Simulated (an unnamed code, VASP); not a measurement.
# Cross-check of NiSe2 (1T-NiSe2 monolayer) between VASP and the unnamed code, part 2 of 2

One calculation is typed for both programs; each brings its own data sets. How far apart do they land? Of the first pair: The structure shown is the start of the unnamed-code relaxation below; VASP solves that cell, so the two are compared at the walk's first step.

VASP 6.6.1 and the unnamed code.

So far: Starting point; the unnamed code: relaxation, PBE with D3(BJ); VASP: single point, PBE with D3(BJ), start cell, pair 1.

## Step 3: VASP: single point, PBE with D3(BJ), start cell, pair 1 (continued)

Level of this step: PBE with D3(BJ), no spin polarisation; plane waves and PAW (Se, Ni) (VASP).

Numbers of over 12 decimals in the logs are rounded to 6 here.

OUTCAR, selected parts (step 3):

```text
ion  position               nearest neighbor table
   1  0.667  0.333  0.468-   3 2.34   3 2.34   3 2.34
   2  0.333  0.667  0.532-   3 2.34   3 2.34   3 2.34
   3  0.000  0.000  0.500-   2 2.34   1 2.34   2 2.34   1 2.34   1 2.34   2 2.34

  LATTYP: Found a hexagonal cell.
 ALAT       =     3.5500000000
 C/A-ratio  =     9.9835166197

 Subroutine GETGRP returns: Found 12 space group operations
 (whereof 12 operations were pure point group operations)

The static configuration has the point symmetry D_3d.

 Found     19 irreducible k-points:

   k-points           NKPTS =     19   k-points in BZ     NKDIM =     19   number of bands    NBANDS=     17

   dimension x,y,z NGX =    28 NGY =   28 NGZ =  270
   dimension x,y,z NGXF=    56 NGYF=   56 NGZF=  540

   ENCUT  =  520.0 eV  38.22 Ry    6.18 a.u.   6.60  6.60 65.90*2*pi/ulx,y,z

   NELECT =      22.0000    total number of electrons

 k-points in reciprocal lattice and weights: Automatic mesh
   0.00000000  0.00000000  0.00000000       0.007
   0.08333333  0.00000000  0.00000000       0.042
   0.16666667  0.00000000  0.00000000       0.042
   0.25000000  0.00000000  0.00000000       0.042
   0.33333333  0.00000000  0.00000000       0.042
   0.41666667  0.00000000  0.00000000       0.042
   0.50000000  0.00000000  0.00000000       0.021
   0.08333333  0.08333333  0.00000000       0.042
   0.16666667  0.08333333  0.00000000       0.083
[...]
0.33333333  0.25000000  0.00000000       0.083
   0.33333333  0.33333333  0.00000000       0.014

 dipolmoment           0.000000      0.000000      0.000000 electrons x Angstroem

 average (electrostatic) potential at core
       1 -62.3150       2 -62.3150       3 -95.7505

 E-fermi :  -3.3365

 k-point     1 :       0.0000    0.0000    0.0000
  band No.  band energies     occupation
    ...
      7      -6.1460      2.00000
      8      -4.9912      2.00000
      9      -4.1882      2.00000
     10      -3.7087      1.99883
     11      -3.7087      1.99883
     12      -1.9808      0.00000
     13      -1.9808      0.00000
     14       0.8377      0.00000
     15       0.9677      0.00000
     16       1.5095      0.00000
    ...

 k-point     2 :       0.0833    0.0000    0.0000
  band No.  band energies     occupation
    ...
      7      -6.1951      2.00000
      8      -5.1047      2.00000
      9      -4.1431      2.00000
     10      -3.9920      2.00000
     11      -3.8590      1.99994
     12      -2.2960      0.00000
     13      -1.9770      0.00000
     14       0.9888      0.00000
     15       1.1328      0.00000
     16       1.6221      0.00000
    ...

 k-point     3 :       0.1667    0.0000    0.0000
  band No.  band energies     occupation
    ...
      7      -6.3209      2.00000
      8      -5.4651      2.00000
      9      -4.6384      2.00000
     10      -4.2522      2.00000
     11      -3.6694      1.99744
     12      -3.0096      0.00289
     13      -1.9610      0.00000
     14       1.3290      0.00000
     15       1.4407      0.00000
     16       1.9527      0.00000
    ...

 Edisp (eV)   -0.78784

  Total       1.37966     1.37966     2.82052     0.00000     0.00000     0.00000
  in kB       5.71455     5.71455    11.68262     0.00000     0.00000     0.00000
  external pressure =        7.70 kB  Pullay stress =        0.00 kB

  energy-cutoff  :      520.00
  volume of cell :      386.81
      direct lattice vectors                 reciprocal lattice vectors
     3.550000000  0.000000000  0.000000000     0.281690141  0.162633888  0.000000000
    -1.775000000  3.074390000  0.000000000     0.000000000  0.325267777  0.000000000
     0.000000000  0.000000000 35.441484000     0.000000000  0.000000000  0.028215523

 POSITION                                       TOTAL-FORCE (eV/Angst)
 -----------------------------------------------------------------------------------
      1.77500      1.02480     16.60000         0.000000      0.000000     -1.259706
     -0.00000      2.04959     18.84148        -0.000000     -0.000000      1.259706
      0.00000      0.00000     17.72074         0.000000     -0.000000      0.000000
 -----------------------------------------------------------------------------------
    total drift:                                0.000000      0.000000      0.000000

  FREE ENERGIE OF THE ION-ELECTRON SYSTEM (eV)
  ---------------------------------------------------
  free  energy   TOTEN  =       -13.8361997162 eV

  energy  without entropy=      -13.8341553510  energy(sigma->0) =      -13.83517753

 vacuum level on the upper side and lower side of the slab         1.517         1.517

 total charge
# of ion       s       p       d       tot
------------------------------------------
    1        1.485   2.264   0.062   3.811
    2        1.485   2.264   0.062   3.811
    3        0.486   0.662   8.362   9.510
--------------------------------------------------
tot          3.456   5.190   8.485  17.132

[... 3 further parts left out ...]
```

This run has no spin polarisation, so a moment on Ni, if there is one, isn't seen.

## Step 4: Comparison

Known differences besides the potentials themselves: the unnamed code cuts the interaction across the vacuum, VASP repeats the sheet with a dipole correction (LDIPOL); the data sets hold 50 valence electrons in the unnamed code (on its default PAW (the set named soft_2) files) and 22 in VASP; the cutoff is 420 eV in the unnamed code and 520 eV in VASP. Total energies have different zeros and are not compared.

Forces (eV/Å; atoms numbered as in POSCAR):

```
atom       unnamed x, y, z          VASP x, y, z
 Se1  0.000, 0.000, -1.262  0.000, 0.000, -1.260
 Se2   0.000, 0.000, 1.262   0.000, 0.000, 1.260
 Ni3   0.000, 0.000, 0.000   0.000, 0.000, 0.000
```

The forces differ by 1.0 meV/Å r.m.s., which is 0.2 % of the r.m.s. force of 0.594 eV/Å (both taken over all components). Where the cell holds vacuum, a pressure given here is an average over it and none of the material.

## Step 5: unnamed code: relaxation, PBE with D3(BJ)

This run makes the geometry at which the two programs are then compared.

The structure compared here is the end of the unnamed-code relaxation.

This is the run of step 2 again, met here at its other cell.

## Step 6: VASP: single point, PBE with D3(BJ), relaxed cell, pair 2

The same cell, functional, mesh and smearing now go to VASP, with its own data sets.

Contents of INCAR:

```
SYSTEM = NiSe2
PREC = Accurate
ENCUT = 520
EDIFF = 1E-06
NELM = 120
ISMEAR = -1
SIGMA = 0.05
LREAL = .FALSE.
ALGO = Normal
GGA = PE
IVDW = 12
NBANDS = 17
LASPH = .TRUE.
LORBIT = 11
LWAVE = .FALSE.
LCHARG = .FALSE.
ISIF = 2
LDIPOL = .TRUE.
IDIPOL = 3
DIPOL = 0.5 0.5 0.5
LVHAR = .TRUE.
GGA_COMPAT = .FALSE.
NELMDL = -8
```

Contents of POSCAR:

```
NiSe2
1.0
    3.4928868165      0.0000000000      0.0000000000
   -1.7464434082      3.0249287156      0.0000000000
    0.0000000000      0.0000000000     35.4414840308
Se Ni
2 1
Direct
    0.6666666667      0.3333333333      0.4644870111
    0.3333333333      0.6666666667      0.5355129889
    0.0000000000      0.0000000000      0.5000000000
```

Contents of KPOINTS:

```
Automatic mesh
0
Gamma
12 12 1
0 0 0
```

The projector-augmented-wave data sets are Se and Ni (PBE family, release 64).

Started as:

```
$ mpirun -np 1 vasp_std
```

Output:

```text
[... set-up lines as in an earlier step ...]
 entering main loop
       N       E                     dE             d eps       ncg     rms          rms(c)
DAV:   1     0.155599040781E+03    0.15560E+03   -0.67836E+03   646   0.898E+02
DAV:   2     0.597577849278E+01   -0.14962E+03   -0.14041E+03   881   0.203E+02
DAV:   3    -0.145975233721E+02   -0.20573E+02   -0.19862E+02   791   0.785E+01
DAV:   4    -0.153062684296E+02   -0.70875E+00   -0.70724E+00   851   0.178E+01
[...]
DAV:  25    -0.131872224934E+02   -0.19749E-05   -0.85095E-08   672   0.223E-03    0.547E-04
DAV:  26    -0.131872246518E+02   -0.21584E-05   -0.61497E-08   594   0.287E-03    0.243E-04
DAV:  27    -0.131872252709E+02   -0.61912E-06   -0.12865E-08   625   0.619E-04
   1 F= -.13983119E+02 E0= -.13979864E+02  d E =-.650892E-02
```

OUTCAR, selected parts (step 6):

```text
 Edisp (eV)   -0.79589

  Total       0.02539     0.02539     0.04012     0.00000     0.00000     0.00000
  in kB       0.10864     0.10864     0.17167     0.00000     0.00000     0.00000
  external pressure =        0.13 kB  Pullay stress =        0.00 kB

 POSITION                                       TOTAL-FORCE (eV/Angst)
 -----------------------------------------------------------------------------------
      1.74644      1.00831     16.46211        -0.000000     -0.000000     -0.017663
     -0.00000      2.01662     18.97938         0.000000      0.000000      0.017663
      0.00000      0.00000     17.72074        -0.000000      0.000000      0.000000
 -----------------------------------------------------------------------------------
    total drift:                               -0.000000     -0.000000      0.000000

  FREE ENERGIE OF THE ION-ELECTRON SYSTEM (eV)
  ---------------------------------------------------
  free  energy   TOTEN  =       -13.9831189100 eV

  energy  without entropy=      -13.9766099938  energy(sigma->0) =      -13.97986445

[... 1 part as in an earlier step ...]

[... 2 further parts left out ...]
[key lines of the parts left out:]
E-fermi :  -3.3499
```

The gap is under twice the smearing width, so the edge states are partly filled and the run can't tell a small gap from a semimetal.

## Step 7: Differences

What differs besides the data sets and the points named for the pairs above, as far as they apply: the data sets hold 50 valence electrons in the unnamed code (on its default PAW (the set named soft_2) files) and 22 in VASP. Total energies have different zeros and are not compared.

The largest component of a force difference here is 17 meV/Å. Where the cell holds vacuum, a pressure given here is an average over it and none of the material.

## Step 8: Outcome

```
r.m.s. force difference (single point, PBE with D3(BJ), start cell, pair 1)   : 0.17 % of the r.m.s. force
r.m.s. force difference (single point, PBE with D3(BJ), relaxed cell, pair 2) : 8.1 meV/Å
```

What this shows: The r.m.s. force difference is 8.1 meV/Å (single point, PBE with D3(BJ), relaxed cell, pair 2), within the 12 meV/Å picked in this series as the mark of a large difference. The data sets hold unlike numbers of valence electrons (50 in the unnamed code and 22 in VASP), so part of the differences may come from the potentials. Such differences can come from data sets, numerical settings and the points named under the comparisons, not from the functional's error against experiment.

[Lines on the potential files, build, host, timing and source positions are cut from VASP's logs without a mark.]

[Logs are printed without paths, hosts, clocks, repeated set-up lines and the standing remarks that a program may print on its own settings, such as how far it seeks lower states.]

[Hosts, paths, dates, database ids (printed as entryN), source tags and the programs' standing remarks are cut or masked in the printed files.]

[VASP runs that did not converge can be left out without a line of their own.]
